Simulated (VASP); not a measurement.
# Band-edge properties of BiSb, part 2 of 3

Wanted: where the band edges of BiSb lie, how heavy the carriers are and how strain moves the gap. The cell is generated by rule, not measured, and may not be a known phase.

VASP 6.6.1, plane waves and PAW; the level of theory is named at each step.

So far. Step 3 (Bands on a dense mesh): At 2.5 GPa the cell is away from the equilibrium volume of this level: left free, it would expand.

The structure was built from a prototype and need not be the compound's stable phase.

### Step 4. Bands with spin-orbit coupling

This step: PBE, spin-orbit coupling; plane waves and PAW (Sb, Bi_d); invented cell (VASP 6.6.1).

Spin-orbit coupling can split and shift the band edges, more so for heavy elements, so the bands are solved again with spinors.

File INCAR:

```
SYSTEM = BiSb
PREC = Accurate
ENCUT = 400
EDIFF = 1E-06
NELM = 100
ISMEAR = 0
SIGMA = 0.02
LREAL = .FALSE.
ALGO = Normal
GGA = PE
LNONCOLLINEAR = .TRUE.
MAGMOM = 0 0 0 0 0 0
NBANDS = 32
GGA_COMPAT = .FALSE.
LASPH = .TRUE.
LSORBIT = .TRUE.
LORBIT = 11
LWAVE = .FALSE.
LCHARG = .FALSE.
KPAR = 4
ISIF = 2
```

File POSCAR:

```
BiSb
1.0
    0.0000000000      3.1500000000      3.1500000000
    3.1500000000      0.0000000000      3.1500000000
    3.1500000000      3.1500000000      0.0000000000
Sb Bi
1 1
Direct
    0.0000000000      0.0000000000      0.0000000000
    0.5000000000      0.5000000000      0.5000000000
```

File KPOINTS:

```
Automatic mesh
0
Gamma
8 8 8
0 0 0
```

File KPOINTS_OPT:

```
Line mode
16
Line-mode
Reciprocal
  0.00000000   0.00000000   0.00000000 GAMMA
  0.50000000   0.00000000   0.50000000 X

  0.50000000   0.00000000   0.50000000 X
  0.50000000   0.25000000   0.75000000 W

  0.50000000   0.25000000   0.75000000 W
  0.37500000   0.37500000   0.75000000 K

  0.37500000   0.37500000   0.75000000 K
  0.00000000   0.00000000   0.00000000 GAMMA

  0.00000000   0.00000000   0.00000000 GAMMA
  0.50000000   0.50000000   0.50000000 L

  0.50000000   0.50000000   0.50000000 L
  0.62500000   0.25000000   0.62500000 U

  0.62500000   0.25000000   0.62500000 U
  0.50000000   0.25000000   0.75000000 W

  0.50000000   0.25000000   0.75000000 W
  0.50000000   0.50000000   0.50000000 L

  0.50000000   0.50000000   0.50000000 L
  0.37500000   0.37500000   0.75000000 K

  0.62500000   0.25000000   0.62500000 U
  0.50000000   0.00000000   0.50000000 X
```

The projector-augmented-wave data sets are Sb and Bi_d (PBE family, release 64).

Launch:

```sh
> mpirun -np 4 vasp_ncl
```

Log:

```text
[... set-up lines as in an earlier step ...]
 entering main loop
       N       E                     dE             d eps       ncg     rms          rms(c)
DAV:   1     0.175511323276E+03    0.17551E+03   -0.80610E+03  1872   0.105E+03
DAV:   2     0.787913638945E+01   -0.16763E+03   -0.16295E+03  1984   0.328E+02
DAV:   3    -0.815220936295E+01   -0.16031E+02   -0.15803E+02  2352   0.117E+02
DAV:   4    -0.873743732380E+01   -0.58523E+00   -0.58386E+00  2224   0.250E+01
DAV:   5    -0.876001326742E+01   -0.22576E-01   -0.22574E-01  2664   0.450E+00    0.231E+00
DAV:   6    -0.875250057668E+01    0.75127E-02   -0.32469E-02  2536   0.134E+00    0.136E+00
DAV:   7    -0.875392009388E+01   -0.14195E-02   -0.74584E-03  2488   0.482E-01    0.888E-01
DAV:   8    -0.875466004748E+01   -0.73995E-03   -0.72098E-04  2584   0.192E-01    0.212E-01
DAV:   9    -0.875485964426E+01   -0.19960E-03   -0.28956E-04  2144   0.149E-01    0.329E-02
DAV:  10    -0.875486234469E+01   -0.27004E-05   -0.23677E-05  2184   0.416E-02    0.148E-02
DAV:  11    -0.875486456513E+01   -0.22204E-05   -0.83328E-06  1832   0.169E-02    0.791E-03
DAV:  12    -0.875486504164E+01   -0.47651E-06   -0.67154E-07  1584   0.927E-03
   1 F= -.87548650E+01 E0= -.87546871E+01  d E =-.355849E-03  mag=     0.0000    -0.0000    -0.0000
 Start KPOINTS_OPT (optional k-point list driver)
k-point batch [1-29\160]
       N       E                     dE             ncg
DAV:   1     0.133887411915E+04   -0.98858E+04     1856
DAV:   2    -0.361862941667E+04   -0.49575E+04     1960
DAV:   3    -0.408713788209E+04   -0.46851E+03     2456
DAV:   4    -0.410260127544E+04   -0.15463E+02     2264
DAV:   5    -0.410319124668E+04   -0.58997E+00     2640
DAV:   6    -0.410320821696E+04   -0.16970E-01     2552
DAV:   7    -0.410320854688E+04   -0.32992E-03     2648
DAV:   8    -0.410320855396E+04   -0.70826E-05     2400
DAV:   9    -0.410320855412E+04   -0.16243E-06     1440
[...]
k-point batch [146-160\160]
       N       E                     dE             ncg
DAV:   1     0.764375456436E+04   -0.77259E+04      960
DAV:   2     0.507882377400E+04   -0.25649E+04      960
DAV:   3     0.484741153738E+04   -0.23141E+03     1280
DAV:   4     0.483990683088E+04   -0.75047E+01     1232
DAV:   5     0.483967746429E+04   -0.22937E+00     1344
DAV:   6     0.483966915979E+04   -0.83045E-02     1360
DAV:   7     0.483966904454E+04   -0.11525E-03     1368
DAV:   8     0.483966904084E+04   -0.36978E-05     1240
DAV:   9     0.483966904076E+04   -0.78027E-07      824
```

Wall time 63 s (4 MPI ranks of Intel Xeon 6975P-C (Granite Rapids), shared host); peak memory 1.3 GiB.

Parts of OUTCAR (step 4):

```text
The static configuration has the point symmetry O_h .

 Found     29 irreducible k-points:

   k-points           NKPTS =     29   k-points in BZ     NKDIM =     29   number of bands    NBANDS=     32

   NELECT =      20.0000    total number of electrons

 E-fermi :   6.9809

 k-point     1 :       0.0000    0.0000    0.0000
  band No.  band energies     occupation
    ...
     16       4.6091      1.00000
     17       6.0708      1.00000
     18       6.0708      1.00000
     19       6.0708      1.00000
     20       6.0708      1.00000
     21       9.2546      0.00000
     22       9.2546      0.00000
     23      11.0301      0.00000
     24      11.0301      0.00000
     25      11.0301      0.00000
    ...

 k-point     2 :       0.1250    0.0000    0.0000
  band No.  band energies     occupation
    ...
     16       4.7695      1.00000
     17       6.1079      1.00000
     18       6.1079      1.00000
     19       6.2322      1.00000
     20       6.2322      1.00000
     21       8.7817      0.00000
     22       8.7817      0.00000
     23      10.2886      0.00000
     24      10.2886      0.00000
     25      10.3266      0.00000
    ...

  Total        1.1986166      1.1986166      1.1986166      0.0000000     -0.0000000      0.0000000
  in kB       30.7205665     30.7205665     30.7205665      0.0000000     -0.0000000      0.0000000
  external PRESSURE =      30.7205665 kB  Pullay stress =       0.0000000 kB

 POSITION                                       TOTAL-FORCE (eV/Angst)
 -----------------------------------------------------------------------------------
      0.00000      0.00000      0.00000        -0.000000     -0.000000     -0.000000
      3.15000      3.15000      3.15000         0.000000      0.000000      0.000000
 -----------------------------------------------------------------------------------
    total drift:                                0.000000      0.000000      0.000000

  FREE ENERGIE OF THE ION-ELECTRON SYSTEM (eV)
  ---------------------------------------------------
  free  energy   TOTEN  =        -8.7548650416 eV

  energy  without entropy=       -8.7545091922  energy(sigma->0) =       -8.75468712

 Spin-Orbit-Coupling matrix elements
 Ion:    1  E_soc:     -0.1553898
 Ion:    2  E_soc:     -1.5851736

 total charge
# of ion       s       p       d       tot
------------------------------------------
    1        1.205   1.177   0.027   2.409
    2        1.542   1.302   9.933  12.777
--------------------------------------------------
tot          2.747   2.478   9.960  15.185

 magnetization (x)
# of ion       s       p       d       tot
------------------------------------------
    1       -0.000  -0.000   0.000  -0.000
    2        0.000   0.000  -0.000   0.000
--------------------------------------------------
tot          0.000  -0.000  -0.000   0.000

 magnetization (y)
# of ion       s       p       d       tot
------------------------------------------
    1        0.000  -0.000   0.000   0.000
    2       -0.000   0.000  -0.000  -0.000
--------------------------------------------------
tot          0.000  -0.000  -0.000  -0.000

 magnetization (z)
# of ion       s       p       d       tot
------------------------------------------
    1       -0.000   0.000   0.000  -0.000
    2        0.000  -0.000   0.000   0.000
--------------------------------------------------
tot          0.000  -0.000   0.000   0.000

[... 7 parts as in an earlier step ...]

[... 5 further parts left out ...]
```

LASPH is switched on together with spin-orbit coupling, so the change from the scalar run holds both.

This step gave:

| Item | Value |
| --- | --- |
| bands | 32 |
| irreducible k-points | 29 |
| free energy (TOTEN) | -8.755 eV |
| energy at zero smearing | -8.755 eV |
| Fermi energy | 6.981 eV |
| pressure | 3.072 GPa |

The spin moment in the PAW sphere vanishes on all atoms.

On-site spin-orbit energy by atom:

| atom | on-site spin-orbit energy (eV) |
| --- | --- |
| Sb1 | -0.16 |
| Bi2 | -1.59 |

Electronic bands along the path, in eV, zero at the Fermi level; # counts the bands kept:

| point | #5 | #6 | #7 | #8 | #9 | #10 | #11 | #12 |
| --- | --- | --- | --- | --- | --- | --- | --- | --- |
| Γ | -0.91 | -0.91 | -0.91 | -0.91 | 2.27 | 2.27 | 4.05 | 4.05 |
| 0.47 of the way | -1.96 | -1.96 | -1.40 | -1.40 | 2.05 | 2.05 | 3.53 | 3.53 |
| X | -3.66 | -3.66 | -2.87 | -2.87 | 2.61 | 2.61 | 4.59 | 4.59 |
| 0.53 of the way | -3.80 | -3.80 | -1.95 | -1.95 | 3.01 | 3.01 | 3.54 | 3.54 |
| W | -4.31 | -4.31 | 0.19 | 0.19 | 0.47 | 0.47 | 5.36 | 5.36 |
| 0.53 of the way | -3.74 | -3.74 | -1.21 | -1.21 | 1.92 | 1.92 | 4.50 | 4.50 |
| K | -2.96 | -2.96 | -2.22 | -2.22 | 3.01 | 3.01 | 4.05 | 4.05 |
| 0.53 of the way | -0.37 | -0.37 | 0.00 | 0.00 | 0.30 | 0.30 | 1.07 | 1.07 |
| Γ | -0.91 | -0.91 | -0.91 | -0.91 | 2.27 | 2.27 | 4.05 | 4.05 |
| 0.53 of the way | -0.70 | -0.70 | -0.42 | -0.42 | 0.73 | 0.73 | 1.98 | 1.98 |
| L | -0.57 | -0.57 | -0.04 | -0.04 | 0.01 | 0.01 | 0.45 | 0.45 |
| 0.47 of the way | -1.94 | -1.94 | -1.22 | -1.22 | 1.27 | 1.27 | 2.19 | 2.19 |
| U | -2.96 | -2.96 | -2.22 | -2.22 | 3.01 | 3.01 | 4.05 | 4.05 |
| 0.47 of the way | -3.74 | -3.74 | -1.21 | -1.21 | 1.92 | 1.92 | 4.50 | 4.50 |
| W | -4.31 | -4.31 | 0.19 | 0.19 | 0.47 | 0.47 | 5.36 | 5.36 |
| 0.53 of the way | -2.87 | -2.87 | -0.04 | -0.04 | 0.16 | 0.16 | 3.36 | 3.36 |
| L | -0.57 | -0.57 | -0.04 | -0.04 | 0.01 | 0.01 | 0.45 | 0.45 |
| 0.53 of the way | -2.11 | -2.11 | -1.38 | -1.38 | 1.52 | 1.52 | 2.47 | 2.47 |
| K | -2.96 | -2.96 | -2.22 | -2.22 | 3.01 | 3.01 | 4.05 | 4.05 |
| jump to U | -2.96 | -2.96 | -2.22 | -2.22 | 3.01 | 3.01 | 4.05 | 4.05 |
| 0.47 of the way | -3.44 | -3.44 | -2.67 | -2.67 | 3.11 | 3.11 | 4.03 | 4.03 |
| X | -3.66 | -3.66 | -2.87 | -2.87 | 2.61 | 2.61 | 4.59 | 4.59 |

Of the projections kept (Sb, Bi), the largest for each band there; the rest of the weight can lie on other orbitals:

| point | #5 | #6 | #7 | #8 | #9 | #10 | #11 | #12 |
| --- | --- | --- | --- | --- | --- | --- | --- | --- |
| Γ | Sb 0.53 | Sb 0.53 | Sb 0.53 | Sb 0.53 | Sb 0.53 | Sb 0.53 | Bi 0.65 | Bi 0.65 |
| X | Bi 0.56 | Bi 0.56 | Bi 0.52 | Bi 0.52 | Bi 0.56 | Bi 0.56 | Bi 0.52 | Bi 0.52 |
| W | Bi 0.51 | Bi 0.51 | Sb 0.82 | Sb 0.82 | Bi 0.82 | Bi 0.82 | Sb 0.78 | Sb 0.78 |
| K | Bi 0.54 | Bi 0.54 | Sb 0.50 | Sb 0.50 | Bi 0.51 | Bi 0.51 | Sb 0.60 | Sb 0.60 |
| Γ | Sb 0.53 | Sb 0.53 | Sb 0.53 | Sb 0.53 | Sb 0.53 | Sb 0.53 | Bi 0.65 | Bi 0.65 |
| L | Sb 0.85 | Sb 0.85 | Sb 0.90 | Sb 0.90 | Sb 0.64 | Sb 0.64 | Bi 0.93 | Bi 0.93 |

### Step 5. Orbitals for bands with HSE06, ENCUT 400

This step: PBE; plane waves and PAW (Sb, Bi_d); invented cell (VASP 6.6.1).

The hybrid starts from PBE orbitals, which saves many expensive cycles.

File INCAR:

```
SYSTEM = BiSb
PREC = Accurate
ENCUT = 400
EDIFF = 1E-05
NELM = 100
ISMEAR = 0
SIGMA = 0.02
LREAL = .FALSE.
ALGO = Normal
GGA = PE
NBANDS = 16
LORBIT = 11
LWAVE = .TRUE.
LCHARG = .FALSE.
KPAR = 4
```

POSCAR is that of step 4.

File KPOINTS:

```
Automatic mesh
0
Gamma
4 4 4
0 0 0
```

Launch:

```sh
> mpirun -np 4 vasp_std
```

Log:

```text
[... set-up lines as in an earlier step ...]
 entering main loop
       N       E                     dE             d eps       ncg     rms          rms(c)
DAV:   1     0.136929912706E+03    0.13693E+03   -0.82982E+03   256   0.101E+03
DAV:   2    -0.105984703315E+00   -0.13704E+03   -0.13546E+03   304   0.298E+02
DAV:   3    -0.775831796985E+01   -0.76523E+01   -0.76457E+01   328   0.791E+01
DAV:   4    -0.794587895918E+01   -0.18756E+00   -0.18754E+00   360   0.145E+01
DAV:   5    -0.795394132753E+01   -0.80624E-02   -0.80623E-02   312   0.250E+00    0.203E+00
DAV:   6    -0.793652182078E+01    0.17420E-01   -0.68599E-02   368   0.196E+00    0.115E+00
DAV:   7    -0.793923879727E+01   -0.27170E-02   -0.12653E-02   344   0.809E-01    0.540E-01
DAV:   8    -0.794049546857E+01   -0.12567E-02   -0.60874E-03   328   0.479E-01    0.154E-01
DAV:   9    -0.793992043310E+01    0.57504E-03   -0.22556E-03   344   0.312E-01    0.393E-02
DAV:  10    -0.793993702282E+01   -0.16590E-04   -0.17168E-04   368   0.114E-01    0.266E-02
DAV:  11    -0.793993381694E+01    0.32059E-05   -0.27262E-05   304   0.290E-02
   1 F= -.79399338E+01 E0= -.79393785E+01  d E =-.111065E-02
 writing wavefunctions
```

It took 2.8 s on 4 MPI ranks; peak memory 0.59 GiB.

OUTCAR, selected parts (step 5):

```text
   k-points           NKPTS =      8   k-points in BZ     NKDIM =      8   number of bands    NBANDS=     16

   NELECT =      20.0000    total number of electrons

 E-fermi :   6.8529

 k-point     1 :       0.0000    0.0000    0.0000
  band No.  band energies     occupation
    ...
      6      -5.8622      2.00000
      7       1.3329      2.00000
      8       5.6260      2.00000
      9       5.6260      2.00000
     10       5.6260      2.00000
     11      10.4454      0.00000
     12      10.4454      0.00000
     13      10.4454      0.00000
     14      12.2728      0.00000
     15      12.2728      0.00000
    ...

  Total        0.7237690      0.7237690      0.7237690     -0.0000000     -0.0000000      0.0000000
  in kB       18.5502124     18.5502124     18.5502124     -0.0000000     -0.0000000      0.0000000
  external PRESSURE =      18.5502124 kB  Pullay stress =       0.0000000 kB

 POSITION                                       TOTAL-FORCE (eV/Angst)
 -----------------------------------------------------------------------------------
      0.00000      0.00000      0.00000         0.000000      0.000000     -0.000000
      3.15000      3.15000      3.15000        -0.000000     -0.000000      0.000000
 -----------------------------------------------------------------------------------
    total drift:                                0.000000      0.000000      0.000000

  FREE ENERGIE OF THE ION-ELECTRON SYSTEM (eV)
  ---------------------------------------------------
  free  energy   TOTEN  =        -7.9399338169 eV

  energy  without entropy=       -7.9388231643  energy(sigma->0) =       -7.93937849

[... 6 parts as in an earlier step ...]

[... 10 further parts left out ...]
```

This step gave:

```yaml
scf_cycles: 11
bands: 16
irreducible_k_points: 8
free_energy_toten: -7.940 eV
energy_at_zero_smearing: -7.939 eV
fermi_energy: 6.853 eV
pressure: 1.855 GPa
```

The run ends at a pressure of 1.86 GPa.

### Step 6. Bands with HSE06, ENCUT 400

This step: HSE06; plane waves and PAW (Sb, Bi_d); invented cell (VASP 6.6.1).

A quarter of screened exact exchange corrects much of the semilocal gap error; its cost forces a coarser mesh.

File INCAR:

```
SYSTEM = BiSb
PREC = Accurate
ENCUT = 400
EDIFF = 1E-06
NELM = 100
ISMEAR = 0
SIGMA = 0.02
LREAL = .FALSE.
ALGO = Normal
LHFCALC = .TRUE.
AEXX = 0.25
GGA = PE
HFSCREEN = 0.2
LASPH = .TRUE.
NBANDS = 16
PRECFOCK = Fast
LORBIT = 11
LWAVE = .FALSE.
LCHARG = .FALSE.
KPAR = 4
ISIF = 2
```

POSCAR is that of step 5.

KPOINTS is that of step 5.

Edit KPOINTS_OPT of step 4 so:

```diff
@@ -1,3 +1,3 @@
 Line mode
-16
+8
 Line-mode
```

The run starts from files that an earlier step left in the folder.

Launch:

```sh
> mpirun -np 4 vasp_std
```

Log:

```text
[banner, memory and clock lines left out]
running    4 mpi-ranks, on    1 nodes
[...]
LDA part: xc-table for (Slater+PW92), standard interpolation
 found WAVECAR, reading the header
 POSCAR, INCAR and KPOINTS ok, starting setup
[...]
reading WAVECAR
 the WAVECAR file was read successfully
 initial charge from wavefunction
 entering main loop
       N       E                     dE             d eps       ncg     rms          rms(c)
DAV:   1    -0.956849796046E+01   -0.95685E+01   -0.17803E+00   256   0.907E+00    0.150E+01
DAV:   2    -0.957870719233E+01   -0.10209E-01   -0.44402E-02   336   0.143E+00    0.957E+00
DAV:   3    -0.957837944839E+01    0.32774E-03   -0.17381E-03   312   0.209E-01    0.588E+00
DAV:   4    -0.957814245485E+01    0.23699E-03   -0.23898E-04   312   0.954E-02    0.349E+00
DAV:   5    -0.957806267643E+01    0.79778E-04   -0.95664E-05   336   0.513E-02    0.207E+00
DAV:   6    -0.957804759160E+01    0.15085E-04   -0.34697E-05   320   0.302E-02    0.123E+00
DAV:   7    -0.957804841781E+01   -0.82621E-06   -0.90830E-06   304   0.190E-02
   1 F= -.95780484E+01 E0= -.95776958E+01  d E =-.705250E-03
 Start KPOINTS_OPT (optional k-point list driver)
k-point batch [1-8\80]
       N       E                     dE             ncg
DAV:   1     0.791553929700E+02   -0.22620E+04      256
DAV:   2    -0.126876043454E+04   -0.13479E+04      272
DAV:   3    -0.136306887378E+04   -0.94308E+02      352
DAV:   4    -0.136585337893E+04   -0.27845E+01      344
DAV:   5    -0.136594559549E+04   -0.92217E-01      352
DAV:   6    -0.136595054649E+04   -0.49510E-02      368
DAV:   7    -0.136595060587E+04   -0.59379E-04      328
DAV:   8    -0.136595060651E+04   -0.63845E-06      256
k-point batch [9-16\80]
|                     _     ____    _    _    _____     _                     |
|                    | |   |  _ \  | |  | |  / ____|   | |                    |
|                    | |   | |_) | | |  | | | |  __    | |                    |
|                    |_|   |  _ <  | |  | | | | |_ |   |_|                    |
|                     _    | |_) | | |__| | | |__| |    _                     |
|                    (_)   |____/   \____/   \_____|   (_)                    |
|                                                                             |
|                                                                             |
|     internal error in CHECK_GEN_LAYOUT: G-vectors changed at ik:16 old:     |
|     1144 new: 1143                                                          |
|                                                                             |
|     If you are not a developer, you should not encounter this problem.      |
|     Please submit a bug report.                                             |
|                                                                             |

|                     _     ____    _    _    _____     _                     |
|                    | |   |  _ \  | |  | |  / ____|   | |                    |
|                    | |   | |_) | | |  | | | |  __    | |                    |
|                    |_|   |  _ <  | |  | | | | |_ |   |_|                    |
|                     _    | |_) | | |__| | | |__| |    _                     |
|                    (_)   |____/   \____/   \_____|   (_)                    |
|                                                                             |
|                                                                             |
|     internal error in CHECK_GEN_LAYOUT: G-vectors changed at ik:16 old:     |
|     1144 new: 1143                                                          |
|                                                                             |
|     If you are not a developer, you should not encounter this problem.      |
|     Please submit a bug report.                                             |
|                                                                             |

|                     _     ____    _    _    _____     _                     |
|                    | |   |  _ \  | |  | |  / ____|   | |                    |
|                    | |   | |_) | | |  | | | |  __    | |                    |
|                    |_|   |  _ <  | |  | | | | |_ |   |_|                    |
|                     _    | |_) | | |__| | | |__| |    _                     |
|                    (_)   |____/   \____/   \_____|   (_)                    |
|                                                                             |
|                                                                             |
|     internal error in CHECK_GEN_LAYOUT: G-vectors changed at ik:16 old:     |
|     1144 new: 1143                                                          |
|                                                                             |
|     If you are not a developer, you should not encounter this problem.      |
|     Please submit a bug report.                                             |
|                                                                             |

|                     _     ____    _    _    _____     _                     |
|                    | |   |  _ \  | |  | |  / ____|   | |                    |
|                    | |   | |_) | | |  | | | |  __    | |                    |
|                    |_|   |  _ <  | |  | | | | |_ |   |_|                    |
|                     _    | |_) | | |__| | | |__| |    _                     |
|                    (_)   |____/   \____/   \_____|   (_)                    |
|                                                                             |
|                                                                             |
|     internal error in CHECK_GEN_LAYOUT: G-vectors changed at ik:16 old:     |
|     1144 new: 1143                                                          |
|                                                                             |
|     If you are not a developer, you should not encounter this problem.      |
|     Please submit a bug report.                                             |
|                                                                             |

1
1
1
1
```

The job ended after 41 s (4 MPI ranks).

The run ended with an error.

VASP's message: “internal error in CHECK_GEN_LAYOUT: G-vectors changed at ik:16 old: 1144 new: 1143”. No number of this run is used.

[end of part 2 of 3]

[Lines on the potential files, build, host, timing and source positions are cut from VASP's logs without a mark.]

[Logs are printed without paths, hosts, clocks, repeated set-up lines and the standing remarks that a program may print on its own settings, such as how far it seeks lower states.]

[Hosts, paths, dates, database ids (printed as entryN), source tags and the programs' standing remarks are cut or masked in the printed files.]

[In band tables of VASP the shares of atoms and orbitals are scaled to a sum of 1 inside the atoms' spheres.]
